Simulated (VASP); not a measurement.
Level of theory: rev-vdW-DF2, VASP's PBE PAW potentials (set 64) (plane waves; VASP 6.6.1). For the first row: Numerical set-up: 520 eV cut-off, 8×8×8 Γ-centred mesh, Gaussian smearing of 0.050 eV, potentials Be Te.

```csv
system,energy (eV/atom)
BeTe (zinc blende),-2.8053
Be (hcp),-3.3532
Te (trig),-1.5025
```

The references are the elements' solids at the same level; no temperature or zero-point terms are added.  Spin-orbit coupling, which matters mainly for Te here, is left out.

Problem. What is the formation energy per atom of BeTe?

Solution. The references average (1×(-3.3532) + 1×(-1.5025))/2 = -2.4279 eV, so the formation energy is -2.8053 − (-2.4279) = -0.377 eV/atom.
